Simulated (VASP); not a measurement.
All values below come from PBEsol GGA, VASP's PBE PAW potentials (set 64) (plane waves; VASP 6.6.1).

Input for VASP

File KPOINTS:
```
Automatic mesh
0
Gamma
5 5 5
0 0 0
```

File POSCAR:
```
RuSi
1
    4.5798098775     0.0000000000     0.0000000000
    0.0000000000     4.5798098775     0.0000000000
    0.0000000000    -0.0000000000     4.5798098775
Si Ru
4 4
Direct
  0.1592508749   0.3407491251   0.6592508749
  0.6592508749   0.1592508749   0.3407491251
  0.8407491251   0.8407491251   0.8407491251
  0.3407491251   0.6592508749   0.1592508749
  0.8633740609   0.6366259391   0.3633740609
  0.3633740609   0.8633740609   0.6366259391
  0.1366259391   0.1366259391   0.1366259391
  0.6366259391   0.3633740609   0.8633740609
```

**INCAR**
```
SYSTEM  =  RuSi
PREC  =  Accurate; ENCUT  =  500; LREAL  =  F
LASPH  =  T
EDIFF  =  1E-6; NELM  =  100; ALGO  =  Normal
LMAXMIX  =  4
ISMEAR  =  0; SIGMA  =  0.05
GGA  =  PS
IBRION  =  2; NSW  =  40; ISIF  =  3
EDIFFG  =  -0.02; PSTRESS  =  300
LWAVE  =  F; LCHARG  =  F
```

POTCAR, in this order: Si Ru_pv (PBE.64 set). Program: vasp_std.

What VASP printed:

### OSZICAR
```
       N       E                     dE             d eps       ncg     rms          rms(c)
DAV:   1     0.747469885308E+03    0.74747E+03   -0.40371E+04   954   0.168E+03
DAV:   2    -0.331170474210E+02   -0.78059E+03   -0.76462E+03   970   0.500E+02
DAV:   3    -0.715019565545E+02   -0.38385E+02   -0.37838E+02  1129   0.999E+01
DAV:   4    -0.723224043382E+02   -0.82045E+00   -0.81749E+00  1124   0.138E+01
DAV:   5    -0.723370311341E+02   -0.14627E-01   -0.14621E-01  1224   0.187E+00    0.413E+01
DAV:   6    -0.693873468458E+02    0.29497E+01   -0.21810E+01  1077   0.273E+01    0.952E+00
DAV:   7    -0.689953692541E+02    0.39198E+00   -0.24955E+00  1061   0.901E+00    0.903E+00
DAV:   8    -0.688806266145E+02    0.11474E+00   -0.36924E-01  1065   0.340E+00    0.741E-01
DAV:   9    -0.688789321664E+02    0.16944E-02   -0.14183E-02  1176   0.601E-01    0.477E-01
DAV:  10    -0.688783349735E+02    0.59719E-03   -0.26690E-03  1081   0.331E-01    0.130E-01
DAV:  11    -0.688783056406E+02    0.29333E-04   -0.26146E-04  1110   0.963E-02    0.601E-02
DAV:  12    -0.688783078611E+02   -0.22205E-05   -0.11864E-05  1076   0.208E-02    0.125E-02
DAV:  13    -0.688783052041E+02    0.26570E-05   -0.22258E-06   633   0.100E-02    0.437E-03
DAV:  14    -0.688783050894E+02    0.11470E-06   -0.31747E-07   560   0.337E-03
   1 F= -.50891542E+02 E0= -.50891538E+02  d E =-.508915E+02
       N       E                     dE             d eps       ncg     rms          rms(c)
DAV:   1    -0.795471580523E+02   -0.10669E+02   -0.26952E+02   997   0.129E+02    0.540E+01
DAV:   2    -0.666984887786E+02    0.12849E+02   -0.76670E+01   997   0.576E+01    0.125E+01
DAV:   3    -0.663106336112E+02    0.38786E+00   -0.21644E+00  1061   0.896E+00    0.507E+00
DAV:   4    -0.662094350470E+02    0.10120E+00   -0.97337E-01   987   0.463E+00    0.231E+00
DAV:   5    -0.662053022172E+02    0.41328E-02   -0.31834E-02  1094   0.851E-01    0.189E+00
DAV:   6    -0.662091918537E+02   -0.38896E-02   -0.63856E-03  1072   0.470E-01    0.244E-01
DAV:   7    -0.662088639308E+02    0.32792E-03   -0.10998E-03  1054   0.138E-01    0.366E-02
DAV:   8    -0.662088509695E+02    0.12961E-04   -0.69862E-05  1150   0.454E-02    0.190E-02
DAV:   9    -0.662088518703E+02   -0.90079E-06   -0.12156E-05  1014   0.181E-02    0.764E-03
DAV:  10    -0.662088510723E+02    0.79796E-06   -0.33811E-06   893   0.806E-03
   2 F= -.50106487E+02 E0= -.50106485E+02  d E =0.785055E+00
       N       E                     dE             d eps       ncg     rms          rms(c)
DAV:   1    -0.774243444390E+02   -0.11215E+02   -0.16780E+02   984   0.105E+02    0.266E+01
DAV:   2    -0.696018933876E+02    0.78225E+01   -0.84608E+01  1000   0.539E+01    0.749E+00
DAV:   3    -0.685361844164E+02    0.10657E+01   -0.49394E+00   997   0.125E+01    0.378E+00
DAV:   4    -0.684960638755E+02    0.40121E-01   -0.56206E-01  1046   0.274E+00    0.217E+00
DAV:   5    -0.684998033482E+02   -0.37395E-02   -0.10934E-01  1064   0.210E+00    0.608E-01
DAV:   6    -0.685012625889E+02   -0.14592E-02   -0.10882E-02  1118   0.599E-01    0.235E-01
DAV:   7    -0.685021404871E+02   -0.87790E-03   -0.12302E-03  1139   0.171E-01    0.667E-02
DAV:   8    -0.685021394236E+02    0.10635E-05   -0.76507E-05  1116   0.378E-02    0.281E-02
DAV:   9    -0.685021404490E+02   -0.10254E-05   -0.23074E-05  1075   0.300E-02    0.582E-03
DAV:  10    -0.685021405199E+02   -0.70857E-07   -0.18587E-06   648   0.724E-03
   3 F= -.50972359E+02 E0= -.50972356E+02  d E =-.808176E-01
       N       E                     dE             d eps       ncg     rms          rms(c)
DAV:   1    -0.684880062881E+02    0.14134E-01   -0.17249E-02   995   0.104E+00    0.333E-01
DAV:   2    -0.684871793164E+02    0.82697E-03   -0.67590E-03  1000   0.511E-01    0.867E-02
DAV:   3    -0.684871103669E+02    0.68950E-04   -0.34041E-04  1006   0.108E-01    0.235E-02
DAV:   4    -0.684871087525E+02    0.16145E-05   -0.62744E-05   962   0.297E-02    0.802E-03
DAV:   5    -0.684871089502E+02   -0.19771E-06   -0.48550E-06  1006   0.128E-02
   4 F= -.50972461E+02 E0= -.50972458E+02  d E =-.809196E-01
       N       E                     dE             d eps       ncg     rms          rms(c)
DAV:   1    -0.684780739749E+02    0.90348E-02   -0.66392E-03   997   0.646E-01    0.205E-01
DAV:   2    -0.684777555886E+02    0.31839E-03   -0.26040E-03   994   0.317E-01    0.542E-02
DAV:   3    -0.684777300738E+02    0.25515E-04   -0.13089E-04  1003   0.669E-02    0.147E-02
DAV:   4    -0.684777304532E+02   -0.37941E-06   -0.24028E-05   962   0.183E-02    0.499E-03
DAV:   5    -0.684777306608E+02   -0.20757E-06   -0.17393E-06   603   0.801E-03
   5 F= -.50972440E+02 E0= -.50972437E+02  d E =-.808984E-01
       N       E                     dE             d eps       ncg     rms          rms(c)
DAV:   1    -0.684570110997E+02    0.20719E-01   -0.15169E+00  1155   0.141E+01    0.301E-01
DAV:   2    -0.684650080861E+02   -0.79970E-02   -0.92088E-02   958   0.212E+00    0.122E-01
DAV:   3    -0.684650138590E+02   -0.57729E-05   -0.11956E-03  1249   0.205E-01    0.698E-02
DAV:   4    -0.684649770292E+02    0.36830E-04   -0.18664E-04  1081   0.662E-02    0.250E-02
DAV:   5    -0.684649726751E+02    0.43540E-05   -0.37138E-05  1067   0.397E-02    0.152E-02
DAV:   6    -0.684649728265E+02   -0.15144E-06   -0.15486E-06   643   0.764E-03
   6 F= -.50976472E+02 E0= -.50976468E+02  d E =-.403176E-02
       N       E                     dE             d eps       ncg     rms          rms(c)
DAV:   1    -0.684452634399E+02    0.19709E-01   -0.11697E+00  1155   0.124E+01    0.263E-01
DAV:   2    -0.684514101653E+02   -0.61467E-02   -0.70842E-02   958   0.186E+00    0.107E-01
DAV:   3    -0.684514152461E+02   -0.50808E-05   -0.92001E-04  1241   0.180E-01    0.611E-02
DAV:   4    -0.684513873359E+02    0.27910E-04   -0.14315E-04  1078   0.583E-02    0.222E-02
DAV:   5    -0.684513839629E+02    0.33730E-05   -0.28876E-05  1075   0.349E-02    0.132E-02
DAV:   6    -0.684513841155E+02   -0.15261E-06   -0.11651E-06   560   0.670E-03
   7 F= -.50977608E+02 E0= -.50977603E+02  d E =-.516806E-02
```

### OUTCAR
```
------------------------ aborting loop because EDIFF is reached ----------------------------------------
  FORCE on cell =-STRESS in cart. coord.  units (eV):
  Direction    XX          YY          ZZ          XY          YZ          ZX
  --------------------------------------------------------------------------------------
  Total       17.6174317     17.6174317     17.6174317      0.0000000      0.0000000     -0.0000000
  in kB      302.4663667    302.4663667    302.4663667      0.0000000      0.0000000     -0.0000000
  external PRESSURE =       2.4663667 kB  Pullay stress =     300.0000000 kB
  volume of cell :       93.32
      direct lattice vectors                 reciprocal lattice vectors
     4.535850130  0.000000000 -0.000000000     0.220465838 -0.000000000 -0.000000000
     0.000000000  4.535850130  0.000000000    -0.000000000  0.220465838  0.000000000
     0.000000000 -0.000000000  4.535850130     0.000000000 -0.000000000  0.220465838
 POSITION                                       TOTAL-FORCE (eV/Angst)
 -----------------------------------------------------------------------------------
      0.71900      1.54892      2.98693         0.008510     -0.008510      0.008510
      2.98693      0.71900      1.54892         0.008510      0.008510     -0.008510
      3.81685      3.81685      3.81685        -0.008510     -0.008510     -0.008510
      1.54892      2.98693      0.71900        -0.008510      0.008510      0.008510
      3.90864      2.89513      1.64072        -0.006948      0.006948     -0.006948
      1.64072      3.90864      2.89513        -0.006948     -0.006948      0.006948
      0.62721      0.62721      0.62721         0.006948      0.006948      0.006948
      2.89513      1.64072      3.90864         0.006948     -0.006948     -0.006948
 -----------------------------------------------------------------------------------
    total drift:                               -0.000000      0.000000     -0.000000
  FREE ENERGIE OF THE ION-ELECTRON SYSTEM (eV)
  ---------------------------------------------------
  free  energy   TOTEN  =       -68.4513841155 eV

  energy  without entropy=      -68.4513740895  energy(sigma->0) =      -68.45137910
  enthalpy is  TOTEN    =       -50.9776082035 eV   P V=       17.4737759120

 reached required accuracy - stopping structural energy minimisation
```
(Selected blocks of OUTCAR.)

**CONTCAR**
```
RuSi
   1.00000000000000
     4.5358501302661862    0.0000000000000000   -0.0000000000000000
     0.0000000000000000    4.5358501302661862    0.0000000000000000
     0.0000000000000000   -0.0000000000000000    4.5358501302661862
  Si              Ru
     4     4
Direct
     0.1585151667043718    0.3414848332956282    0.6585151667043718
     0.6585151667043718    0.1585151667043718    0.3414848332956282
     0.8414848332956282    0.8414848332956282    0.8414848332956282
     0.3414848332956282    0.6585151667043718    0.1585151667043718
     0.8617225743715354    0.6382774256284646    0.3617225743715355
     0.3617225743715355    0.8617225743715354    0.6382774256284646
     0.1382774256284645    0.1382774256284645    0.1382774256284645
     0.6382774256284646    0.3617225743715355    0.8617225743715354
```

Energy and stress use the plane-wave basis of the starting cell.

The compound is RuSi in the B20 structure. This run relaxes it under an external pressure of 30 GPa. Symmetry was kept, so distortions that lower it aren't found.
